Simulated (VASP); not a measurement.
# ScGa2N3 in VASP: a series of runs, part 2 of 2

VASP 6.6.1. Earlier steps stand in the parts before.

### 4 Single point, PBE (13.00 Å³/atom)

This run uses another cell than the first one, of 13.00 Å³/atom.

INCAR reads:

```
SYSTEM = ScGa2N3
PREC     = Accurate       ! precision mode
ENCUT    = 600            ! plane-wave cutoff, eV
EDIFF    = 1E-6           ! SCF threshold, eV
ISMEAR   = 0              ! smearing method
SIGMA    = 0.02           ! smearing width, eV
LREAL    = .FALSE.        ! projectors in reciprocal space
LASPH    = .TRUE.         ! aspherical terms in the spheres
NELM     = 120            ! most SCF steps
ALGO     = Normal         ! electronic algorithm
ISIF     = 2              ! what is computed and relaxed
LWAVE    = .FALSE.        ! write WAVECAR
LCHARG   = .FALSE.        ! write CHGCAR
GGA      = PE             ! functional
NBANDS   = 64             ! bands
GGA_COMPAT= .FALSE.
```

KPOINTS reads:

```
Automatic mesh
0
G
  6 6 4
  0 0 0
```

POSCAR reads:

```
ScGa2N3
1.0
    5.0489690328     -2.9114869473      0.0000000000
    5.0489690328      2.9114869473      0.0000000000
    0.0000000000      0.0000000000      5.3066755464
Sc Ga N
2 4 6
Direct
    0.1747776229      0.8252223771      0.5048729183
    0.8252223771      0.1747776229      0.0048729183
    0.5039787175      0.8356719054      0.9976414055
    0.4960212825      0.1643280946      0.4976414055
    0.1643280946      0.4960212825      0.9976414055
    0.8356719054      0.5039787175      0.4976414055
    0.5196632703      0.8316626335      0.6221488563
    0.1683373665      0.4803367297      0.6221488563
    0.8203202913      0.1796797087      0.6005465582
    0.4803367297      0.1683373665      0.1221488563
    0.8316626335      0.5196632703      0.1221488563
    0.1796797087      0.8203202913      0.1005465582
```

Potentials or basis: VASP PAW PBE potentials, release 64 (Sc_sv, Ga_d, N).

Command:

```console
$ cat potpaw_PBE.64/Sc_sv/POTCAR potpaw_PBE.64/Ga_d/POTCAR potpaw_PBE.64/N/POTCAR > POTCAR
$ mpirun -np 1 vasp_std > vasp.out
```

OUTCAR:

```text
SYSTEM = ScGa2N3
   PREC = Accurate
   ENCUT = 600
   EDIFF = 1E-6
   ISMEAR = 0
   LREAL = .FALSE.
   LASPH = .TRUE.
   NELM = 120
   ISIF = 2
   GGA = PE

 ion  position               nearest neighbor table
   1  0.175  0.825  0.505-   7 2.12   8 2.12   9 2.13  12 2.15   2 3.34   2 3.34
   2  0.825  0.175  0.005-  10 2.12  11 2.12  12 2.13   9 2.15   1 3.34   1 3.34
   3  0.504  0.836  0.998-  10 1.99  11 1.99   7 1.99  12 2.01
   4  0.496  0.164  0.498-   7 1.99   8 1.99  10 1.99   9 2.01
   5  0.164  0.496  0.998-  11 1.99  10 1.99   8 1.99  12 2.01
   6  0.836  0.504  0.498-   8 1.99   7 1.99  11 1.99   9 2.01
[... 1844 lines left out ...]
  energy-cutoff  :      600.00
  volume of cell :      156.02
      direct lattice vectors                 reciprocal lattice vectors
     5.048969033 -2.911486947  0.000000000     0.099030118 -0.171733554  0.000000000
     5.048969033  2.911486947  0.000000000     0.099030118  0.171733554  0.000000000
     0.000000000  0.000000000  5.306675546     0.000000000  0.000000000  0.188441896

 POSITION                                       TOTAL-FORCE (eV/Angst)
 -----------------------------------------------------------------------------------
      5.04897      1.89376      2.67920         0.000000     -0.007142     -0.000676
      5.04897     -1.89376      0.02586         0.000000      0.007142     -0.000676
      6.76385      0.96572      5.29416         0.005828     -0.001969     -0.004906
      3.33408     -0.96572      2.64082        -0.005828      0.001969     -0.004906
      3.33408      0.96572      5.29416        -0.005828     -0.001969     -0.004906
      6.76385     -0.96572      2.64082         0.005828      0.001969     -0.004906
      6.82280      0.90838      3.30154         0.028802     -0.017530      0.015947
      3.27514      0.90838      3.30154        -0.028802     -0.017530      0.015947
      5.04897     -1.86522      3.18691         0.000000      0.037716     -0.021406
      3.27514     -0.90838      0.64820        -0.028802      0.017530      0.015947
      6.82280     -0.90838      0.64820         0.028802      0.017530      0.015947
      5.04897      1.86522      0.53357         0.000000     -0.037716     -0.021406
 -----------------------------------------------------------------------------------
    total drift:                                0.000000     -0.000000      0.002031

  FREE ENERGIE OF THE ION-ELECTRON SYSTEM (eV)
  ---------------------------------------------------
  free  energy   TOTEN  =       -84.0022135390 eV

  energy  without entropy=      -84.0022135390  energy(sigma->0) =      -84.00221354
```

OSZICAR:

```text
N       E                     dE             d eps       ncg     rms          rms(c)
DAV:   1     0.167959056810E+04    0.16796E+04   -0.49591E+04  5368   0.286E+03
DAV:   2     0.297575769249E+03   -0.13820E+04   -0.13235E+04  5048   0.862E+02
DAV:   3    -0.546031170155E+02   -0.35218E+03   -0.33801E+03  6152   0.309E+02
DAV:   4    -0.100262326260E+03   -0.45659E+02   -0.45144E+02  7376   0.113E+02
DAV:   5    -0.102097546690E+03   -0.18352E+01   -0.18210E+01  8000   0.263E+01    0.257E+01
DAV:   6    -0.834018884138E+02    0.18696E+02   -0.86892E+01  9072   0.646E+01    0.810E+00
DAV:   7    -0.841074942297E+02   -0.70561E+00   -0.10335E+01  6912   0.178E+01    0.656E+00
DAV:   8    -0.840071171074E+02    0.10038E+00   -0.97776E-01  8456   0.773E+00    0.214E+00
DAV:   9    -0.840037142953E+02    0.34028E-02   -0.22796E-01  7200   0.410E+00    0.686E-01
DAV:  10    -0.840023963260E+02    0.13180E-02   -0.48882E-02  6952   0.150E+00    0.413E-01
DAV:  11    -0.840017440417E+02    0.65228E-03   -0.77966E-03  7904   0.651E-01    0.235E-01
DAV:  12    -0.840020974151E+02   -0.35337E-03   -0.25872E-03  7424   0.334E-01    0.878E-02
DAV:  13    -0.840022123806E+02   -0.11497E-03   -0.49437E-04  6912   0.175E-01    0.337E-02
DAV:  14    -0.840022074624E+02    0.49182E-05   -0.21919E-04  8216   0.770E-02    0.155E-02
DAV:  15    -0.840022126921E+02   -0.52297E-05   -0.54332E-05  6488   0.435E-02    0.100E-02
DAV:  16    -0.840022135390E+02   -0.84684E-06   -0.78559E-06  6136   0.209E-02
   1 F= -.84002214E+02 E0= -.84002214E+02  d E =-.115762E-18
```

stdout:

```text
POSCAR found type information on POSCAR ScGaN
 POSCAR found :  3 types and      12 ions
 scaLAPACK will be used
 LDA part: xc-table for (Slater+PW92), standard interpolation
 POSCAR, INCAR and KPOINTS ok, starting setup
 FFT: planning ... GRIDC
 FFT: planning ... GRID_SOFT
 FFT: planning ... GRID
 WAVECAR not read
 entering main loop
```

Wall time 17 min (1 thread of Intel Xeon 8259CL, shared host); peak memory 0.55 GiB.

Results:

```
Free energy            : -84.0022 eV
Pressure               : -4.1 GPa
Largest force          : 0.043 eV/Å
Band gap on the k mesh : 2.75 eV (least direct gap 2.78 eV)
```

Forces on the atoms (eV/Å):
```
Sc   0.000 -0.007 -0.001
Sc   0.000  0.007 -0.001
Ga   0.006 -0.002 -0.005
Ga  -0.006  0.002 -0.005
Ga  -0.006 -0.002 -0.005
Ga   0.006  0.002 -0.005
N    0.029 -0.018  0.016
N   -0.029 -0.018  0.016
N    0.000  0.038 -0.021
N   -0.029  0.018  0.016
N    0.029  0.018  0.016
N    0.000 -0.038 -0.021
```

Levels at points of the mesh, in eV from the valence-band top:
```
           k point  band 50  band 51  band 52  band 53  band 54  band 55
(0.00, 0.00, 0.00)    -0.32    -0.31    -0.03     2.75     3.43     3.80
(0.50, 0.00, 0.00)    -0.54    -0.12    -0.03     3.51     3.81     3.92
(0.50, 0.50, 0.00)    -0.46    -0.11     0.00     3.57     3.80     4.40
(0.00, 0.00, 0.50)    -0.46    -0.41    -0.41     4.36     4.36     4.56
(0.50, 0.00, 0.50)    -0.58    -0.31    -0.31     4.01     4.01     4.40
(0.50, 0.50, 0.50)    -0.57    -0.38    -0.38     3.81     3.81     4.62
```

Caveat: the cell stands under tension.

### 5 The runs side by side

```csv
cell,k mesh,cutoff (eV),smearing,gap on the mesh (eV),pressure (GPa),largest force (eV/Å)
"a = 5.629, b = 5.629, c = 5.016 Å, angles 90.0, 90.0, 60.1°, 12 atoms, atomic positions A",6 × 6 × 4,520,gaussian 0.02 eV,3.29,18.3,0.07
"a = 5.244, b = 5.776, c = 5.772 Å, angles 119.9, 90.1, 89.9°, 12 atoms, atomic positions B",4 × 4 × 4,520,gaussian 0.1 eV,2.92,0.3,0.06
"a = 5.828, b = 5.828, c = 5.307 Å, angles 90.0, 90.0, 59.9°, 12 atoms, atomic positions C",6 × 6 × 4,600,gaussian 0.02 eV,2.75,-4.1,0.04
```

Alike in all rows: task single point; level PBE; potentials or basis VASP PAW PBE potentials, release 64 (Sc_sv, Ga_d, N); no spin polarisation.

Caveats: the cell stands under pressure (at least some runs); the cell stands under tension (at least some runs).

Total energies depend on the potentials used, so only differences within one code and one set of settings carry meaning.
